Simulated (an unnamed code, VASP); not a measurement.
# NbCdTe2IBr (1T-CdBrI under 1T-NbTe2, AA') in two plane-wave programs

Aim: how closely do two programs agree when they are given the same cell, functional and k mesh? Of the first pair: The structure shown is the start of the unnamed-code relaxation below; VASP solves that cell, so the two are compared at the walk's first step.

Main program and level: unnamed code; plane waves, with VASP 6.6.1 beside it; PBE with D3(BJ).

## (1) The structure

The cell holds 6 atoms: 1 I, 1 Cd, 1 Br, 2 Te and 1 Nb. Its edges and angles: a = 4.154 Å, b = 4.154 Å, c = 48.564 Å, α = 90.0°, β = 90.0°, γ = 120.0°. Vacuum lies along c.

## (2) the unnamed code: relaxation, PBE with D3(BJ)

The unnamed code runs on its default PAW (the set named soft_2) files.

The two programs are compared at the cell with which this relaxation starts, whose forces are those of its first step.

input.yaml reads:

```yaml
crystal:
  lattice:
    - [4.153864, 0.0, 0.0]
    - [-2.076932, 3.5973517479, 0.0]
    - [0.0, 0.0, 48.5636154581]
  atoms:
    - { symbol: I, position: [0.6666666667, 0.3333333333, 0.4097717975] }
    - { symbol: Cd, position: [0.0, 0.0, 0.4376829092] }
    - { symbol: Br, position: [0.3333333333, 0.6666666667, 0.4563036807] }
    - { symbol: Te, position: [0.6666666667, 0.3333333333, 0.5232262105] }
    - { symbol: Nb, position: [0.3333333333, 0.6666666667, 0.5567272065], spin: 1.0 }
    - { symbol: Te, position: [0.0, 0.0, 0.5902282025] }
  periodic: [true, true, false]
magnetization:
  spin_polarized: true
kpoints:
  mp_grid: { grid: [12, 12, 1] }
hamiltonian:
  xc: pbe
  dispersion: d3bj
scf:
  occupations: { method: fermi_dirac, width: 0.05 }
  convergence: { dr2_threshold: 1.0e-09 }
relax:
  f_tol: 0.004
  max_steps: 90
  cell: {}
output:
  write_potential: true
  write_density: true
  volumetric_format: npy
```

The run is started by

```
dft run input.yaml --threads 4 --pin off --max-ram 12288MiB --backend cpu --events-out ev --progress --plain --runs-dir out
```

Numbers of over 12 decimals in the logs are rounded to 6 here.

The log of the run:

```text
Warning: relax.cell: scf.convergence.dr2_threshold = 1e-9 eV is looser than the 1.70419074511e-10 eV advised for a relaxation that steers and ends on the stress (1e-10 eV for each atom of the cell: 6, times the square of relax.cell.stress_2d_tol = 0.05 N/m over 18.8 Å (the atoms' height at the walk's start and 5 Å past either face), 2.665e-2 GPa, over a crystal's default 0.05). What an SCF threshold leaves in a stress goes as its square root, and in the free energy as the threshold itself, and one threshold admits the most on a small cell: [figures from the program's tests cut] Set scf.convergence.dr2_threshold to 1.70419074511e-10 eV or tighter. [rest of the remark cut]
Engine: dft, x86_64-unknown-linux-gnu
Pseudopotentials: kind: paw
Pseudopotential: I, paw, valence charge 17, recommended cutoff 420 eV (normal), I.paw
Pseudopotential: Cd, paw, valence charge 20, recommended cutoff 420 eV (normal), Cd.paw
Pseudopotential: Br, paw, valence charge 7, recommended cutoff 420 eV (normal), Br.paw
Pseudopotential: Te, paw, valence charge 16, recommended cutoff 420 eV (normal), Te.paw
Pseudopotential: Nb, paw, valence charge 13, recommended cutoff 420 eV (normal), Nb.paw
Functional definition: PBE
  parameter kappa = 0.804
  parameter beta = 0.066725
  exchange = pbe_x(kappa = kappa, mu = beta*pi^2/3)
  correlation = pbe_c(beta = beta)
Crystal: 6 atoms, lattice volume = 725.682 Å³
Basis set: ecut = 420 eV, 13969 PW (Γ), exchange–correlation on 60×60×720 points (8 copies of the dense FFT grid, shifted against one another)
Bands: 54, of which v1, the nominal top of the filled ones, is band 45 counted from 1 (44 counted from 0)
Symmetry: 6 space group operations
Space group: P3m1 (ITA 156), of the structure as read, at distance tolerance 9.0e-5 Å
Magnetic group: BNS 156.49 (UNI 1279), of the structure as read, at distance tolerance 9.0e-5 Å
k-points: 19 of 144 (time reversal used)
Non-local potential: I, projectors of the file, l = 0: 2, l = 1: 2, l = 2: 2, l = 3: 2
Non-local potential: Cd, projectors of the file, l = 0: 3, l = 1: 2, l = 2: 2, l = 3: 1
Non-local potential: Br, projectors of the file, l = 0: 2, l = 1: 2, l = 2: 2
Non-local potential: Te, projectors of the file, l = 0: 2, l = 1: 2, l = 2: 2, l = 3: 2
Non-local potential: Nb, projectors of the file, l = 0: 3, l = 1: 2, l = 2: 2, l = 3: 1
PAW form: soft (Blöchl's): semilocal exchange-correlation on the pseudo side does not see the compensation charge
PAW one-centre angular grid: I, 590 points (default); XC on 64 Gauss nodes
PAW one-centre angular grid: Cd, 590 points (default); XC on 64 Gauss nodes
PAW one-centre angular grid: Br, 110 points (default); XC on 64 Gauss nodes
PAW one-centre angular grid: Te, 590 points (default); XC on 64 Gauss nodes
PAW one-centre angular grid: Nb, 590 points (default); XC on 64 Gauss nodes
Starting moments: Σ|m| = 1 μB on 1 of 6 sites
Initial wavefunctions: pseudopotential atomic-orbital guess
Functional: x = pbe(κ = 0.804, μ = 0.219515), c = pbe(β = 0.066725)
SCF iter   1: F=—  HF=-37066.151400 eV  |F-HF|=—  |Δ(HF+E_count)|=         —  Δρ=9.21e-3 (↑9.21e-3 ↓8.64e-3)  dr2=4.24e0  dr2_m=1.50e-2  M=0.868 μB ∫|m|=0.999 μB  β_m=0.30  ethr=3.10e-3  ⟨swp⟩=17.7  Hψ=13580  notcnv=0  defer=15
Mixer restart at iter 1: flushing history
preconditioner: auto → LDOS  [metal: Δε(μ)=0.045 eV  Ē_g=9.097 eV  σ=0.050 eV  W_gap=0.22  n_scr=106 (ndim 8)  ℏωp=9.0 eV  f_vac=0.738  D(μ)=2.06/eV (n_scr^D=10)]
spin=Collinear: LDOS preconditioning applied to the charge; magnetization (m = ρ↑ − ρ↓) channel mixes plain (no charge-response kernel on spin).
SCF iter   2: F=—  HF=-37065.642707 eV  |F-HF|=—  |Δ(HF+E_count)|=   5.09e-1  Δρ=5.57e-3 (↑5.44e-3 ↓5.57e-3)  dr2=1.29e0  dr2_m=8.18e-3  M=0.853 μB ∫|m|=1.016 μB  β_m=0.44  ethr=3.10e-3  ⟨swp⟩=3.8  Hψ=3459  notcnv=0  defer=87
SCF iter   3: F=—  HF=-37065.721596 eV  |F-HF|=—  |Δ(HF+E_count)|=   7.89e-2  Δρ=2.62e-3 (↑2.24e-3 ↓2.62e-3)  dr2=3.57e-1  dr2_m=2.96e-3  M=0.856 μB ∫|m|=1.051 μB  β_m=0.40  ethr=1.45e-3  ⟨swp⟩=4.2  Hψ=4569  notcnv=0  defer=95
SCF iter   4: F=—  HF=-37065.690103 eV  |F-HF|=—  |Δ(HF+E_count)|=   3.15e-2  Δρ=1.70e-3 (↑1.37e-3 ↓1.70e-3)  dr2=6.83e-2  dr2_m=1.90e-3  M=0.863 μB ∫|m|=1.066 μB  β_m=0.43  ethr=4.01e-4  ⟨swp⟩=5.2  Hψ=4382  notcnv=0  defer=90
[...]
SCF 11 converged in 9 iterations: F = -37067.852624 eV  dr2 = 1.03e-11
relax step  11: F+E_penalty+E_count = -37067.85262377 eV  Δ(F+E_penalty+E_count) = +4.094e-3 eV  max|allowed force component| = 8.693e-4 eV/Å  Δτ_max = 0.0000 Å  P = -0.023 N/m  Ω = 618.069 Å³  fix = [c, alpha, beta]  reactions: c -0.000 N/m  stress off target by 2.28e-2 N/m on what of the cell is left free  SCF on the basis re-selected at this cell (its energy is not comparable with the rows above)  (9 SCF iters)
basis re-selected at this cell: Δ(F+E_penalty+E_count) = +4.094e-3 eV, ΔP = -0.019 N/m vs the last step (what re-selecting the basis moved, of the pressure what is left beyond the Pulay correction that the steps carried, after the strain that the cell walked since its last selection, with what the two solves' SCF thresholds leave and, on support functions, any second-order correction that the steps lacked; it is no measure of the basis error at this ecutwfc). The dense FFT grid was sized anew with the basis: this SCF ran on 27×27×360 points, the steps before it on 30×30×360, so part of this shift can come from that change (see relax.cell in the input reference). [rest of the remark cut]
WARN: The output density's exchange-correlation potential varies sharply where the density is thin. Do not read a vacuum level from v_tot or v_xc, or from such a field of the output density. On a cell that repeats whose density bears no net charge and no dipole along the vacuum's axis use v_es (v_loc + v_h of the components); under efield.dipole_correction with no amplitude use v_es + v_field, which holds any externa [...]
SCF converged after 9 iterations
an eigenvalue changed by more than its tolerance at an iteration that met the thresholds in force, so the SCF went on 1 time: the last check found none over its tolerance
Magnetization: 0.0001 μB (44.5000 up, 44.5000 down)
Absolute magnetization: 0.0001 μB (∫|ρ↑−ρ↓|, with the PAW one-centre terms)
Spin contamination: 0.0000 ħ² per cell (⟨S²⟩ above its minimum at these occupations)
Per-site moments (μB) at R_I (Å): [(2.7706279332389717e-8, 1.207589), (1.6376998801184213e-8, 1.142550), (9.761367100060513e-8, 1.142550), (-2.5958977041377556e-6, 1.166336), (4.292868736540245e-5, 1.166336), (-3.1502598334707106e-6, 1.168886)]
Free energy (F): -37067.852624 eV
Harris-Foulkes:  -37067.852624 eV  (|F-HF|=2.04e-10)
Internal energy: -37067.834050 eV  (E = F + TS)
E sigma→0 (E₀):  -37067.843337 eV
Entropy (-TS):   -0.018574 eV (-3.096 meV/atom)
Fermi energy:    -4.494902 eV
--- Per-component energies (eV) ---
  E_band       = -2751.156661
  E_kinetic    = 1580.484806
  E_local      = -444101.581267  (includes V_loc(G=0)·N_el)
  E_nonlocal   = -485.980992
  E_hartree    = 221483.437675
  E_xc         = -991.917909
  E_vxc        = -873.100344  (∫ρ·V_xc dr)
  E_paw        = -23545.809044  (= ΣΔE_a)
  E_vpaw       = -1837.853811  (= ΣTr[D̂ρ^β])
  E_aug_tail   = -0.000414  (compensation charges beyond the density's cutoff)
  E_ewald      = 208995.663965
  E_disp       = -2.130870  (pairwise vdW)
  E_smearing   = -0.018574  (= −TS)
  E_closure    = -0.000000  (closes the sum)
  Σ components = -37067.852624   (vs F -37067.852624, Δ=0.00e0)
--- Forces (eV/Å), atoms counted from 1 ---
  atom   1  I      0.00000000    -0.00000000    -0.00048513
  atom   2  Cd     0.00000000    -0.00000000     0.00032602
  atom   3  Br     0.00000000     0.00000000    -0.00050618
  atom   4  Te    -0.00000000    -0.00000000    -0.00020164
  atom   5  Nb    -0.00000000    -0.00000000    -0.00000214
  atom   6  Te     0.00000000     0.00000000     0.00086932
  max |Σ_I F_I| component: 2.53e-7 eV/Å
--- 2D stress c σ (N/m, compression-positive) ---
       -0.022819       0.000000      -0.000000
        0.000000      -0.022819      -0.000000
       -0.000000      -0.000000      -0.000000
  P = ½ c Tr σ = -0.0228 N/m
--- Band table (eV; the first three rows and the last of 38) ---
  k-point 0 ↑: bands = [... 41 lower, -5.5285, -4.5694, -4.5694, -4.3532, -3.8897, -3.8897, -3.0593, -0.9746, ... 5 higher]
  k-point 1 ↑: bands = [... 41 lower, -5.6037, -5.0886, -4.8541, -4.4485, -3.7151, -3.6338, -2.8564, -1.4332, ... 5 higher]
  k-point 2 ↑: bands = [... 41 lower, -5.7909, -5.5014, -5.2471, -4.5877, -3.4807, -3.3413, -2.6131, -1.9332, ... 5 higher]
  k-point 18 ↓: bands = [... 41 lower, -7.0259, -6.9428, -6.7958, -3.6868, -3.4811, -3.4315, -3.0233, -1.6750, ... 5 higher]
  the weakly bound empty levels are not read free of the cell's end (no_gap_told)
--- Relaxed structure (10 steps of the walk, 9 accepted, 1 SCFs on fresh bases) ---
  F+E_penalty+E_count = -37067.85262377 eV   max|allowed force component| = 8.693e-4 eV/Å   (the final SCF, on the basis selected at the relaxed cell)
  cell:  # Å, volume = 618.0694 Å³
    - [3.833520, -1.1855093352577328e-17, 0]
    - [-1.916760, 3.319926, 0]
    - [0, 0, 48.5636154581]
  atoms:
    - { symbol: I, position: [0.666667, 0.333333, 0.388574] }
    - { symbol: Cd, position: [-4.176290837804415e-18, 0, 0.428030] }
    - { symbol: Br, position: [0.333333, 0.666667, 0.462322] }
    - { symbol: Te, position: [0.666667, 0.333333, 0.528705] }
    - { symbol: Nb, position: [0.333333, 0.666667, 0.564936] }
    - { symbol: Te, position: [4.821751345636968e-18, 0, 0.601373] }
```

Run time: 7.7 min. Hardware: 4 threads of Intel Xeon Platinum 8375C at 2.90GHz (Ice Lake), shared host; peak memory 2.2 GiB.

In the SCF lines HF is the Harris–Foulkes energy and dr2 the Hartree energy of the density residual, in eV; the loop may stop once dr2 is under the threshold and the program's other checks hold. Hψ counts applications of the Hamiltonian.

(Part 1 of 2 ends here.)

[Lines on the potential files, build, host, timing and source positions are cut from VASP's logs without a mark.]

[Logs are printed without paths, hosts, clocks, repeated set-up lines and the standing remarks that a program may print on its own settings, such as how far it seeks lower states.]

[Hosts, paths, dates, database ids (printed as entryN), source tags and the programs' standing remarks are cut or masked in the printed files.]

[VASP runs that did not converge can be left out without a line of their own.]
